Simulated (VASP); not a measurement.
Method: PBE GGA, VASP's PBE PAW potentials (set 64) (plane waves; VASP).

The input files of a VASP run:

INCAR:
```
ALGO  =  Normal
EDIFF  =  1E-5
EDIFFG  =  -0.03
ENCUT  =  400
GGA  =  PE
IBRION  =  2
ISIF  =  2
ISMEAR  =  1
LASPH  =  .True.
LCHARG  =  .False.
LMAXMIX  =  4
LREAL  =  Auto
LWAVE  =  .True.
NELM  =  100
NELMIN  =  4
NSW  =  40
PREC  =  Normal
SIGMA  =  0.1
SYMPREC  =  1E-4
SYSTEM  =  Pd, (111) planes slid
```

**POSCAR**
```
Pd, (111) planes slid
1
    2.7506450000     0.0000000000     0.0000000000
   -1.3753230000     2.3821290000     0.0000000000
    0.0000000000     0.0000000000    20.2130330000
Pd
9
Direct
  0.0000000000   0.0000000000   0.0001000000
  0.6666670000   0.3333330000   0.1112110000
  0.3333330000   0.6666670000   0.2223220000
  0.0000000000   0.0000000000   0.3334330000
  0.6666670000   0.3333330000   0.4445440000
  0.3333330000   0.6666670000   0.5556560000
  0.0000000000   0.0000000000   0.6667670000
  0.6666670000   0.3333330000   0.7778780000
  0.3333330000   0.6666670000   0.8889890000
```

**KPOINTS**
```
Automatic mesh
0
gamma
 14 14 2
0 0 0
```

POTCAR, in this order: Pd (PBE.64 set). Program: vasp_std.

Output of the run:

**OSZICAR**
```
       N       E                     dE             d eps       ncg     rms          rms(c)
DAV:   1     0.541584255971E+03    0.54158E+03   -0.39056E+04  5192   0.133E+03
DAV:   2    -0.302034819428E+02   -0.57179E+03   -0.54601E+03  5510   0.333E+02
DAV:   3    -0.490841340318E+02   -0.18881E+02   -0.17802E+02  5592   0.614E+01
DAV:   4    -0.493434668105E+02   -0.25933E+00   -0.25794E+00  5400   0.711E+00
DAV:   5    -0.493473586332E+02   -0.38918E-02   -0.38913E-02  5488   0.911E-01    0.234E+01
DAV:   6    -0.469167314696E+02    0.24306E+01   -0.79919E+00  5274   0.156E+01    0.115E+01
DAV:   7    -0.468019720827E+02    0.11476E+00   -0.11383E-01  5570   0.144E+00    0.446E+00
DAV:   8    -0.467827772918E+02    0.19195E-01   -0.17196E-02  5316   0.655E-01    0.238E-01
DAV:   9    -0.467827155902E+02    0.61702E-04   -0.40588E-04  5452   0.105E-01    0.727E-02
DAV:  10    -0.467827547940E+02   -0.39204E-04   -0.49685E-05  5060   0.363E-02    0.687E-03
DAV:  11    -0.467827539946E+02    0.79938E-06   -0.13279E-06  2754   0.624E-03
   1 F= -.46782754E+02 E0= -.46778840E+02  d E =-.467828E+02
```

OUTCAR:
```
------------------------ aborting loop because EDIFF is reached ----------------------------------------
  FORCE on cell =-STRESS in cart. coord.  units (eV):
  Direction    XX          YY          ZZ          XY          YZ          ZX
  --------------------------------------------------------------------------------------
  Total        5.8120207      5.8120234      5.4112318     -0.0000012     -0.0000000     -0.0000000
  in kB       70.3082733     70.3083059     65.4599116     -0.0000148     -0.0000000     -0.0000000
  external PRESSURE =      68.6921636 kB  Pullay stress =       0.0000000 kB
  volume of cell :      132.44
      direct lattice vectors                 reciprocal lattice vectors
     2.750645000  0.000000000  0.000000000     0.363551094  0.209896350  0.000000000
    -1.375323000  2.382129000  0.000000000     0.000000000  0.419792547  0.000000000
     0.000000000  0.000000000 20.213033000     0.000000000  0.000000000  0.049473031
 POSITION                                       TOTAL-FORCE (eV/Angst)
 -----------------------------------------------------------------------------------
      0.00000      0.00000      0.00202        -0.000000      0.000000     -0.000000
      1.37532      0.79404      2.24791         0.000000     -0.000000      0.000000
     -0.00000      1.58809      4.49380         0.000000      0.000000      0.000000
      0.00000      0.00000      6.73969         0.000000      0.000000      0.000000
      1.37532      0.79404      8.98558         0.000000     -0.000000      0.000000
     -0.00000      1.58809     11.23149        -0.000000      0.000000     -0.000000
      0.00000      0.00000     13.47738         0.000000      0.000000     -0.000000
      1.37532      0.79404     15.72327        -0.000000      0.000000      0.000000
     -0.00000      1.58809     17.96916        -0.000000      0.000000      0.000000
 -----------------------------------------------------------------------------------
    total drift:                                0.000000      0.000000     -0.000001
  FREE ENERGIE OF THE ION-ELECTRON SYSTEM (eV)
  ---------------------------------------------------
  free  energy   TOTEN  =       -46.7827539946 eV

  energy  without entropy=      -46.7710119676  energy(sigma->0) =      -46.77883999

 reached required accuracy - stopping structural energy minimisation
```
(Selected blocks of OUTCAR.)

File OUTCAR:
```
 val. band max:        9.8153556644   @ k =   0.3571   0.1429   0.0000

 cond. band min:       9.8190829210   @ k =   0.2857   0.2143   0.5000


 Fermi energy:         9.8155463798

 k-point     1 :       0.0000    0.0000    0.0000
  band No.  band energies     occupation
      1       2.6641      2.00000
      2       3.1024      2.00000
      3       3.1027      2.00000
      4       4.1311      2.00000
      5       4.1311      2.00000
      6       4.5299      2.00000
      7       4.5308      2.00000
      8       4.6133      2.00000
      9       4.6133      2.00000
     10       6.7909      2.00000
     11       6.7910      2.00000
     12       6.8310      2.00000
     13       6.8312      2.00000
     14       6.9523      2.00000
     15       6.9523      2.00000
     16       6.9532      2.00000
     17       6.9532      2.00000
     18       6.9721      2.00000
     19       6.9739      2.00000
     20       6.9739      2.00000
     21       7.1163      2.00000
     22       7.1163      2.00000
     23       7.1166      2.00000
     24       7.1166      2.00000
     25       7.1307      2.00000
     26       7.1307      2.00000
     27       7.1308      2.00000
     28       7.1308      2.00000
     29       7.2816      2.00000
     30       7.2816      2.00000
     31       7.2816      2.00000
     32       7.2816      2.00000
     33       8.0923      2.00000
     34       8.0923      2.00000
     35       8.5314      2.00000
     36       8.5314      2.00000
     37       8.5316      2.00000
     38       8.5316      2.00000
     39       8.5906      2.00000
     40       8.5906      2.00000
     41       8.6326      2.00000
     42       8.6326      2.00000
     43       8.6327      2.00000
     44       8.6327      2.00000
     45       9.1963      2.00000
     46       9.1963      2.00000
     47       9.1964      2.00000
     48       9.1964      2.00000
     49       9.7183      2.04413
     50       9.7183      2.04412
     51       9.7191      2.04197
...
```

The cell is a supercell, built from Pd (fcc). Despite its title, the slip here is zero: the nine (111) planes keep the perfect fcc stacking, so the forces vanish by symmetry. The small difference between the in-plane and out-of-plane stress is numerical.
